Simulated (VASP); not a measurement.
# CuF: single point with PBEsol

Crystal: CuF.

```
Cu F
1.0
     2.72977    0.00000    0.00000
     0.00000    2.72977    0.00000
     0.00000    0.00000    2.72977
Cu F
1 1
Direct
  0.00000 0.00000 0.00000
  0.50000 0.50000 0.50000
```

The cell was built by a generator and needn't be a form met in nature.

| Quantity | Value |
| --- | --- |
| Program | VASP 6.6.1 |
| Task | single point |
| Functional | PBEsol |
| Potentials or basis | VASP PAW PBE potentials, release 64 (Cu, F) |
| Cutoff | 520 eV |
| k mesh | 8 × 8 × 8 |
| Occupations | fermi-dirac, width 0.02 eV |
| Spin | no spin polarisation |
| Dipole correction | no |
| Further INCAR settings | ALGO = Normal; EDIFF = 1e-07; NBANDS = 16 |

- Pressure: -0.1 GPa
- Band gap on the k mesh: none (metal or under the smearing width)

Levels at points of the mesh, in eV from the Fermi level:
| k point | band 6 | band 7 | band 8 | band 9 | band 10 | band 11 | band 12 | band 13 |
| --- | --- | --- | --- | --- | --- | --- | --- | --- |
| (0.00, 0.00, 0.00) | -1.97 | -1.97 | -0.36 | -0.36 | -0.36 | 15.23 | 15.23 | 17.08 |
| (0.50, 0.00, 0.00) | -0.44 | -0.31 | -0.16 | -0.16 | 4.09 | 4.90 | 16.71 | 16.71 |
| (0.50, 0.50, 0.00) | -1.28 | -0.77 | -0.77 | -0.02 | 4.95 | 8.56 | 8.56 | 14.87 |
| (0.50, 0.50, 0.50) | -0.02 | -0.02 | 0.01 | 0.01 | 6.76 | 6.76 | 6.76 | 11.62 |

Run time: 12 s on 1 thread of Intel(R) Xeon(R) Platinum 8488C (Sapphire Rapids), with other jobs on the host, peak memory 0.12 GiB.

Caveat: the PAW data sets were made with another functional, which shifts forces and pressure a little; the run has no spin polarisation; semilocal functionals often make such compounds metallic where correlation or magnetic order opens a gap, which also shifts bond lengths. With open d or f shells a metallic result of PBEsol can be an artefact of self-interaction; +U or a hybrid may open a gap.
